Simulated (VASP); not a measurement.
Method: PBE GGA, VASP's PBE PAW potentials (set 64) (plane waves; VASP).

VASP ran on this input.

**POSCAR**
```
ZnSe
1
    0.0000000000     2.8671467973     2.8671467973
    2.8671467973     0.0000000000     2.8671467973
    2.8671467973     2.8671467973     0.0000000000
Zn Se
1 1
Direct
  0.0348778793  -0.0348778793  -0.0348778793
  0.2500000000   0.2500000000   0.2500000000
```

KPOINTS:
```
Automatic mesh
0
Gamma
8 8 8
0 0 0
```

### INCAR
```
ALGO = Normal
EDIFF = 1E-7
ENCUT = 480
GGA = PE
ISIF = 2
ISMEAR = 0
LASPH = .True.
LCHARG = .False.
LMAXMIX = 4
LREAL = .False.
LWAVE = .False.
NELM = 100
PREC = Accurate
SIGMA = 0.05
SYSTEM = ZnSe
```

POTCAR, in this order: Zn Se (PBE.64 set). Program: vasp_std.

Q: What will the output report for the number of irreducible k-points (NKPTS), number of bands (NBANDS), largest plane-wave count, number of space-group operations, FFT grid (NGX, NGY, NGZ)?

A: 
- number of irreducible k-points (NKPTS) = 95
- number of bands (NBANDS) = 13
- largest plane-wave count = 1158
- number of space-group operations = 4
- FFT grid (NGX, NGY, NGZ) = 30 × 30 × 30

The compound is ZnSe in the zinc blende structure. This cell was strained or had an atom moved on purpose.
